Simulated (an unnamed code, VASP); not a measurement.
# WO2 in two plane-wave programs, part 2 of 2

Wanted: the spread between two codes on one cell, functional and k mesh. The cell is taken from a series of runs on this material, whose earlier steps may have relaxed, scaled, displaced or heated it; both programs get it as it stands.

VASP 6.6.1 and the unnamed code.

So far: The structure; VASP: zone-centre phonons, LDA, pair 1.

## Step 3: unnamed code: zone-centre phonons, LDA, pair 1

Level of this step: the unnamed code beside VASP: Kohn-Sham DFT, plane waves, LDA (unnamed code).

The unnamed code runs on its PAW soft_1 files.

The same cell, functional (in two slightly different forms), mesh and smearing now go to the unnamed code, which takes its cutoff from its data sets.

Contents of input.yaml:

```yaml
crystal:
  lattice:
    - [2.8260118481, 0.0, 0.0]
    - [-1.4130059241, 2.4473980518, 0.0]
    - [0.0, 0.0, 28.308]
  atoms:
    - { symbol: W, position: [0.0, 0.0, 0.3532570298] }
    - { symbol: O, position: [0.3333333333, 0.6666666667, 0.3956136901] }
    - { symbol: O, position: [0.6666666667, 0.3333333333, 0.3109003695] }
  periodic: [true, true, false]
kpoints:
  mp_grid: { grid: [18, 18, 1] }
hamiltonian:
  xc: lda
  pseudopotentials: { kind: paw, paw: { folder: soft_1 }, xc_functional: pbe }
scf:
  occupations: { method: methfessel_paxton, width: 0.2 }
output:
  eigenvalues: true
phonons:
  method: dfpt
```

Run with:

```sh
> dft run input.yaml --threads 4 --pin off --max-ram 16384MiB --backend cpu --events-out ev --progress --plain --runs-dir out
```

Numbers of over 12 decimals in the logs are rounded to 6 here.

Output:

```text
Warning: crystal.symmetry: narrowed to the stabiliser of the run's FFT grids — unitary ops 12 → 6. A phonons.method: dfpt run fills in the rows of the dynamical matrix that it does not solve by its symmetry operations, which is exact only for operations that map its FFT grids onto themselves: filled in by any other, the frequencies could depend on the order in which like atoms are typed, or, by more than the grids' own error, on where the crystal sits among the grids' points. Excluded: 6 operations. The run can therefore solve more perturbations, solve them on more k-points, or both, and cost more. [rest of the remark cut]
Engine: dft, x86_64-unknown-linux-gnu
Pseudopotentials: kind: paw
Pseudopotential: W, paw, valence charge 14, recommended cutoff 420 eV (normal), soft_1/W.paw
Pseudopotential: O, paw, valence charge 6, recommended cutoff 420 eV (normal), soft_1/O.paw
Functional definition: SPW92
  exchange = slater_x
  correlation = pw_c
Crystal: 3 atoms, lattice volume = 195.789 Å³
Basis set: ecut = 420 eV, 3875 PW (Γ), exchange–correlation on 40×40×384 points (8 copies of the dense FFT grid, shifted against one another)
Bands: 17, of which v1, the nominal top of the filled ones, is band 13 counted from 1 (12 counted from 0)
Symmetry: 12 space group operations
k-points: 91 of 324 (irreducible under 2 space group operations, time reversal used)
Non-local potential: W, projectors of the file, l = 0: 3, l = 1: 2, l = 2: 2, l = 3: 1
Non-local potential: O, projectors of the file, l = 0: 2, l = 1: 2, l = 2: 1
PAW form: soft (Blöchl's): semilocal exchange-correlation on the pseudo side does not see the compensation charge
PAW frozen core: W, regenerated for the run's functional, and the local potential with it (the file was generated under x = pbe(κ = 0.804, μ = 0.219515), c = pbe(β = 0.066725))
PAW frozen core: O, regenerated for the run's functional, and the local potential with it (the file was generated under x = pbe(κ = 0.804, μ = 0.219515), c = pbe(β = 0.066725))
PAW one-centre angular grid: W, 590 points (default); XC on 64 Gauss nodes
PAW one-centre angular grid: O, 110 points (default); XC on 64 Gauss nodes
Initial density: superposition of atomic densities (neutral atoms: chi_scale 0, normalization atom)
Initial wavefunctions: pseudopotential atomic-orbital guess
Functional: x = slater, c = lda
SCF iter   1: F=—  HF=-11243.269784 eV  |F-HF|=—  |Δ(HF+E_count)|=         —  Δρ=6.80e-2  dr2=9.82e0  ethr=3.10e-3  ⟨swp⟩=11.9  Hψ=13532  notcnv=0
preconditioner: auto → LDOS  [metal: Δε(μ)=0.041 eV  Ē_g=13.437 eV  σ=0.200 eV  W_gap=0.17  n_scr=16 (ndim 8)  ℏωp=11.3 eV  f_vac=0.799  D(μ)=1.67/eV (n_scr^D=10)  β→1.0]
SCF iter   2: F=—  HF=-11241.207404 eV  |F-HF|=—  |Δ(HF+E_count)|=    2.06e0  S|Δr|=    0.00e0  Δρ=2.92e-2  dr2=8.95e-1  ethr=3.10e-3  ⟨swp⟩=5.1  Hψ=5966  notcnv=0
SCF iter   3: F=—  HF=-11240.993099 eV  |F-HF|=—  |Δ(HF+E_count)|=   2.14e-1  S|Δr|=    0.00e0  Δρ=9.46e-3  dr2=1.34e-1  ethr=3.10e-3  ⟨swp⟩=4.2  Hψ=4609  notcnv=0
SCF iter   4: F=—  HF=-11240.962526 eV  |F-HF|=—  |Δ(HF+E_count)|=   3.06e-2  S|Δr|=    0.00e0  Δρ=2.51e-3  dr2=9.39e-3  ethr=5.17e-4  ⟨swp⟩=3.2  Hψ=3230  notcnv=0
SCF iter   5: F=—  HF=-11240.961641 eV  |F-HF|=—  |Δ(HF+E_count)|=   8.85e-4  S|Δr|=    0.00e0  Δρ=1.96e-4  dr2=5.69e-5  ethr=3.61e-5  ⟨swp⟩=3.3  Hψ=3541  notcnv=0
SCF iter   6: F=—  HF=-11240.961660 eV  |F-HF|=—  |Δ(HF+E_count)|=   1.91e-5  S|Δr|=    0.00e0  Δρ=4.80e-5  dr2=3.03e-6  ethr=2.19e-7  ⟨swp⟩=4.5  Hψ=4178  notcnv=0
SCF iter   7: F=—  HF=-11240.961659 eV  |F-HF|=—  |Δ(HF+E_count)|=   6.65e-7  S|Δr|=    0.00e0  Δρ=1.14e-5  dr2=1.98e-7  ethr=1.17e-8  ⟨swp⟩=3.5  Hψ=3573  notcnv=0
SCF iter   8: F=—  HF=-11240.961759 eV  |F-HF|=—  |Δ(HF+E_count)|=   9.95e-5  S|Δr|=    0.00e0  Δρ=2.76e-6  dr2=1.16e-8  ethr=7.61e-10  ⟨swp⟩=3.7  Hψ=3537  notcnv=0
SCF iter   9: F=—  HF=-11240.961759 eV  |F-HF|=—  |Δ(HF+E_count)|=   2.34e-8  S|Δr|=    0.00e0  Δρ=1.41e-7  dr2=4.48e-11  ethr=4.47e-11  ⟨swp⟩=3.5  Hψ=3472  notcnv=0
SCF iter  10: F=-11240.961759 eV  HF=-11240.961759 eV  |F-HF|=1.82e-12  |Δ(HF+E_count)|=  7.02e-10  S|Δr|=    0.00e0  Δρ=3.74e-8  dr2=2.35e-12  ethr=1.00e-12  ⟨swp⟩=18.5  Hψ=16225  notcnv=0
SCF 1 converged in 10 iterations: F = -11240.961759 eV  dr2 = 2.35e-12
  greatest PAW one-centre occupation: 0.999 electrons in one spin orbital (limit 2), on the W atom at site 0 (counted from 0), in its partial waves of l = 0
DFPT response loops at Γ: preconditioner auto → none (partly filled bands, converged f_vac=0.811); β = 0.50; Broyden in place of MSR1
SCF converged after 10 iterations
Stability not checked: this state was not tested for a lower state beside it, because cold or Methfessel-Paxton smearing, or corrected tetrahedra, fill the levels in a way that the test cannot read (fill_not_monotonic; see scf.lower_state_search)
Free energy (F): -11240.961759 eV
Harris-Foulkes:  -11240.961759 eV  (|F-HF|=1.82e-12)
Internal energy: -11240.960748 eV  (E = F + TS)
E sigma→0 (E₀):  -11240.961506 eV
Entropy (-TS):   -0.001011 eV (-0.337 meV/atom)
Fermi energy:    -6.351800 eV
--- Per-component energies (eV) ---
  E_band       = -706.215147
  E_kinetic    = 758.802445
  E_local      = -54307.860039  (includes V_loc(G=0)·N_el)
  E_nonlocal   = 89.256743
  E_hartree    = 26710.227124
  E_xc         = -406.099574
  E_vxc        = -411.753386  (∫ρ·V_xc dr)
  E_paw        = -8627.331543  (= ΣΔE_a)
  E_vpaw       = -255.117093  (= ΣTr[D̂ρ^β])
  E_aug_tail   = 0.001760  (compensation charges beyond the density's cutoff)
  E_ewald      = 24541.565244
  E_core_change = 0.477092  (= ΣΔE_core)
  E_smearing   = -0.001011  (= −TS)
  E_closure    = -0.000000  (closes the sum)
  Σ components = -11240.961759   (vs F -11240.961759, Δ=0.00e0)
--- Band table (eV; the first three rows and the last of 91) ---
  k-point 0: bands = [... 9 lower, -10.7612, -9.7420, -9.7420, -6.7597, -6.7597, -5.7703, -2.4195, -1.6684]
  k-point 1: bands = [... 9 lower, -10.6436, -9.9939, -9.8422, -6.7736, -6.6372, -5.7532, -2.2511, -1.8020]
  k-point 2: bands = [... 9 lower, -10.6431, -10.3729, -10.0825, -6.8631, -6.3219, -5.6753, -2.1626, -1.6618]
  k-point 90: bands = [... 9 lower, -12.2040, -11.6518, -10.6023, -6.4556, -5.7995, -3.3465, -1.0720, -0.3680]
--- Phonons (Γ-DFPT): 6 representative perturbations + reference, on 91 of 324 k-points (Σ response iterations 35) ---
  ASR residual: 3.159e-5 → 0.000e0 eV/Å²; symmetrization residual: 1.103e-5 eV/Å²
  The last average, over the group as it would stand without the narrowing to the FFT grids, took up to 8.455e-7 eV/Å² of the zone centre's force constants
  ASR residual per site (eV/Å²): 3.16e-5 1.87e-5 2.05e-5
  Γ frequencies (cm⁻¹): 0.00 0.00 0.00 360.33 360.33 420.66 420.66 601.58 634.29
  non-analytic LO–TO correction: not included (Born effective charges unavailable; polar crystals: no LO–TO splitting at Γ)
```

Run time: 20 s. Hardware: 4 threads of AMD EPYC 9R45 (Zen 5), shared host; peak memory 1.2 GiB.

## Step 4: Comparison

Known differences besides the potentials themselves: the unnamed code cuts the interaction across the vacuum, VASP repeats the sheet without a dipole correction; the data sets hold 26 valence electrons in the unnamed code (on its PAW soft_1 files) and 18 in VASP; the cutoff is 420 eV in the unnamed code and 600 eV in VASP; VASP's log shows a relativistic correction to its local exchange, the unnamed code's none. Total energies have different zeros and are not compared.

Both answers:

| quantity | unnamed code | VASP | difference |
| --- | --- | --- | --- |
| optical mode 1 to 2 (cm⁻¹) | 360.3 | 378.5 | -4.80 % |
| optical mode 3 to 4 (cm⁻¹) | 420.7 | 440.7 | -4.54 % |
| optical mode 5 (cm⁻¹) | 601.6 | 621.8 | -3.25 % |
| optical mode 6 (cm⁻¹) | 634.3 | 646.5 | -1.88 % |

Modes are paired by rising frequency, not by their patterns, so a pair may set unlike modes beside each other; they are those without the splitting of longitudinal modes. Where the cell holds vacuum, a pressure given here is an average over it and none of the material.

## Step 5: What the set-up changes

Further runs change the set-up of one program: the unnamed code's method, potentials or start, or VASP's data sets, cutoff or form of LDA. The table gives the unnamed code less VASP for each quantity, since a change that brings one quantity closer may part another.

| run | optical mode 1 to 2 (%) | optical mode 3 to 4 (%) | optical mode 5 (%) | optical mode 6 (%) |
| --- | --- | --- | --- | --- |
| as above | -4.8 | -4.5 | -3.3 | -1.9 |
| VASP with the data sets W_sv and O | -4.9 | -6.0 | -4.0 | -0.94 |

## Step 6: VASP: zone-centre phonons, LDA, pair 2

Second derivatives magnify differences that forces hide, and they need a tight electronic threshold.

Contents of INCAR:

```
SYSTEM = WO2
PREC = Accurate
ENCUT = 600
EDIFF = 1E-08
NELM = 120
ISMEAR = 1
SIGMA = 0.2
LREAL = .FALSE.
ALGO = Normal
GGA = PW92
NBANDS = 15
LASPH = .TRUE.
LORBIT = 11
LWAVE = .FALSE.
LCHARG = .FALSE.
ISIF = 2
IBRION = 8
GGA_COMPAT = .FALSE.
NELMDL = -8
KPAR = 2
```

Contents of POSCAR:

```
WO2
1.0
    2.7974662739      0.0000000000      0.0000000000
   -1.3987331370      2.4721192442      0.0000000000
    0.0000000000      0.0000000000     28.3080000000
W O
1 2
Direct
    0.0000000000      0.0000000000      0.3532570298
    0.3281208270      0.6562416540      0.3956150431
    0.6718791730      0.3437583460      0.3108990165
```

Contents of KPOINTS:

```
Automatic mesh
0
Gamma
18 18 1
0 0 0
```

The projector-augmented-wave data sets are W and O (LDA family, release 64).

Run with:

```sh
> mpirun -np 2 vasp_std
```

Output:

```text
[banner, memory and clock lines left out]
running    2 mpi-ranks, on    1 nodes
[...]
[... a notice as in an earlier step ...]

 LDA part: xc-table for (Slater(with rela. corr.)+PW92), standard interpolation
 POSCAR, INCAR and KPOINTS ok, starting setup
[...]
entering main loop
       N       E                     dE             d eps       ncg     rms          rms(c)
DAV:   1     0.176494795130E+03    0.17649E+03   -0.70694E+03  2746   0.987E+02
DAV:   2    -0.129358466158E+02   -0.18943E+03   -0.17393E+03  4876   0.218E+02
DAV:   3    -0.346731150370E+02   -0.21737E+02   -0.21498E+02  3864   0.961E+01
DAV:   4    -0.350224731397E+02   -0.34936E+00   -0.34637E+00  3614   0.143E+01
[...]
DAV:  27    -0.304040874321E+02   -0.29034E-07   -0.17543E-10  2380   0.804E-05    0.517E-05
DAV:  28    -0.304040874431E+02   -0.11000E-07   -0.64434E-12  2695   0.387E-05    0.879E-06
DAV:  29    -0.304040874497E+02   -0.66327E-08    0.24033E-11  2744   0.319E-05
   1 F= -.30404087E+02 E0= -.30403545E+02  d E =-.162822E-02
[...]
RMM:  10    -0.347635645577E+00    0.27024E-06    0.52815E-09  4758   0.781E-05    0.278E-05
RMM:  11    -0.347635723937E+00   -0.78360E-07    0.14801E-09  4939   0.315E-05    0.698E-06
RMM:  12    -0.347635715606E+00    0.83305E-08    0.81402E-09  4972   0.250E-05    0.428E-06
 first order change of Fermi-energy  -0.21709E+00
 force on displaced ion       2 direction 2 :   0.000  -9.210  -0.186
 Linear response progress:
  Degree of freedom:   6/  6
       N       E                     dE             d eps       ncg     rms          rms(c)
RMM:   1    -0.414283194484E+00   -0.41428E+00    0.25980E-01  5554   0.432E+00
RMM:   2    -0.401532186729E+00    0.12751E-01   -0.68421E-03  4173   0.732E-01    0.633E-01
RMM:   3    -0.401782356591E+00   -0.25017E-03   -0.16392E-03  4594   0.276E-01    0.368E-01
RMM:   4    -0.402900839202E+00   -0.11185E-02   -0.85504E-04  4214   0.193E-01    0.116E-01
[...]
RMM:  19    -0.402382204710E+00    0.17115E-07    0.19118E-08  4871   0.227E-05    0.140E-06
RMM:  20    -0.402382190445E+00    0.14265E-07    0.16890E-08  4657   0.148E-05    0.747E-07
RMM:  21    -0.402382181813E+00    0.86315E-08    0.10174E-08  4723   0.116E-05    0.295E-07
 first order change of Fermi-energy  -0.31228E+01
 force on displaced ion       2 direction 3 :   0.000  -0.154 -21.615
 Linear response finished
```

Parts of OUTCAR (step 6):

```text
  Total        1.1780128      1.2666013      0.2700893     -0.0000000      0.0180652     -0.0000000
  in kB        9.6408897     10.3659007      2.2104187     -0.0000000      0.1478464     -0.0000000
  external PRESSURE =       7.4057364 kB  Pullay stress =       0.0000000 kB

 POSITION                                       TOTAL-FORCE (eV/Angst)
 -----------------------------------------------------------------------------------
      0.00000      0.00000     10.00000         0.000000      0.000000      0.000000
     -0.00000      1.62231     11.19907        -0.000000      0.007677      0.149221
      1.39873      0.84981      8.80093         0.000000     -0.007677     -0.149221
 -----------------------------------------------------------------------------------
    total drift:                               -0.000000      0.000000      0.000029

[... 2 further parts left out ...]
```

## Step 7: unnamed code: zone-centre phonons, LDA, pair 2

The same cell, functional (in two slightly different forms), mesh and smearing now go to the unnamed code, which takes its cutoff from its data sets.

The cell is taken from a series of runs on this material, whose earlier steps may have relaxed, scaled, displaced or heated it; both programs get it as it stands.

input.yaml, the sections that differ from step 3:

```yaml
crystal:
  lattice:
    - [2.7974662739, 0.0, 0.0]
    - [-1.398733137, 2.4721192442, 0.0]
    - [0.0, 0.0, 28.308]
  atoms:
    - { symbol: W, position: [0.0, 0.0, 0.3532570298] }
    - { symbol: O, position: [0.328120827, 0.656241654, 0.3956150431] }
    - { symbol: O, position: [0.671879173, 0.343758346, 0.3108990165] }
  periodic: [true, true, false]
# kpoints, hamiltonian, scf, output, phonons: as in step 3
```

Run with:

```sh
> dft run input.yaml --threads 4 --pin off --max-ram 16384MiB --backend cpu --events-out ev --progress --plain --runs-dir out
```

Output:

```text
[...]
Crystal: 3 atoms, lattice volume = 195.769 Å³
Basis set: ecut = 420 eV, 3847 PW (Γ), exchange–correlation on 40×40×384 points (8 copies of the dense FFT grid, shifted against one another)
Bands: 17, of which v1, the nominal top of the filled ones, is band 13 counted from 1 (12 counted from 0)
Symmetry: 4 space group operations
[...]
k-point 2: bands = [... 9 lower, -10.7175, -10.3860, -10.0146, -7.0696, -6.1173, -5.6510, -2.1752, -1.6537]
  k-point 90: bands = [... 9 lower, -12.2729, -11.6175, -10.5895, -6.4514, -5.8300, -3.0784, -1.0397, -0.4008]
[...]
ASR residual: 5.117e-5 → 0.000e0 eV/Å²; symmetrization residual: 6.327e-6 eV/Å²
[...]
ASR residual per site (eV/Å²): 5.12e-5 3.35e-5 3.02e-5
  Γ frequencies (cm⁻¹): 0.00 0.00 0.00 354.31 369.36 410.92 428.39 603.46 632.50
[...]
[key lines of the parts left out:]
SCF converged after 10 iterations
Free energy (F): -11240.961994 eV
Fermi energy:    -6.350218 eV
```

Run time: 26 s. Hardware: 4 threads of AMD EPYC 9R45 (Zen 5), shared host; peak memory 1.2 GiB.

## Step 8: Differences

What differs besides the data sets and the points named for the pairs above, as far as they apply: the data sets hold 26 valence electrons in the unnamed code (on its PAW soft_1 files) and 18 in VASP. Total energies have different zeros and are not compared.

Both answers:

| quantity | unnamed code | VASP | difference |
| --- | --- | --- | --- |
| optical mode 1 (cm⁻¹) | 354.3 | 371.3 | -4.59 % |
| optical mode 2 (cm⁻¹) | 369.4 | 382.5 | -3.43 % |
| optical mode 3 (cm⁻¹) | 410.9 | 422.8 | -2.82 % |
| optical mode 4 (cm⁻¹) | 428.4 | 442.0 | -3.07 % |
| optical mode 5 (cm⁻¹) | 603.5 | 611.6 | -1.34 % |
| optical mode 6 (cm⁻¹) | 632.5 | 645.1 | -1.95 % |

Modes are paired by rising frequency, not by their patterns, so a pair may set unlike modes beside each other; they are those without the splitting of longitudinal modes. Where the cell holds vacuum, a pressure given here is an average over it and none of the material.

## Step 9: Summary of results

| Property | Result |
| --- | --- |
| r.m.s. difference of the optical zone-centre modes, each program's sorted by frequency (zone-centre phonons, LDA, pair 1) | 18 cm⁻¹ |
| difference in optical mode 1 to 2 (zone-centre phonons, LDA, pair 1) | -4.8 % |
| r.m.s. difference of the optical zone-centre modes, each program's sorted by frequency (zone-centre phonons, LDA, pair 2) | 13 cm⁻¹ |
| difference in optical mode 1 (zone-centre phonons, LDA, pair 2) | -4.6 % |

In words: The r.m.s. difference of the optical zone-centre modes, each program's sorted by frequency is 18 cm⁻¹ (zone-centre phonons, LDA, pair 1). The data sets hold unlike numbers of valence electrons (26 in the unnamed code and 18 in VASP), so part of the differences may come from the potentials. Among the rows given in per cent, the largest difference of the zone-centre phonons, LDA, pair 1 pair is in optical mode 1 to 2, -4.8 %. Zone-centre phonons, LDA, pair 1, VASP with the data sets W_sv and O: the difference in optical mode 3 to 4 goes from -4.5 to -6.0 %; the difference in optical mode 6 goes from -1.9 to -0.94 %. Among the rows given in per cent, the largest difference of the zone-centre phonons, LDA, pair 2 pair is in optical mode 1, -4.6 %. Such differences can come from data sets, numerical settings and the points named under the comparisons, not from the functional's error against experiment.

[Lines on the potential files, build, host, timing and source positions are cut from VASP's logs without a mark.]

[Logs are printed without paths, hosts, clocks, repeated set-up lines and the standing remarks that a program may print on its own settings, such as how far it seeks lower states.]

[Hosts, paths, dates, database ids (printed as entryN), source tags and the programs' standing remarks are cut or masked in the printed files.]

[VASP runs that did not converge can be left out without a line of their own.]
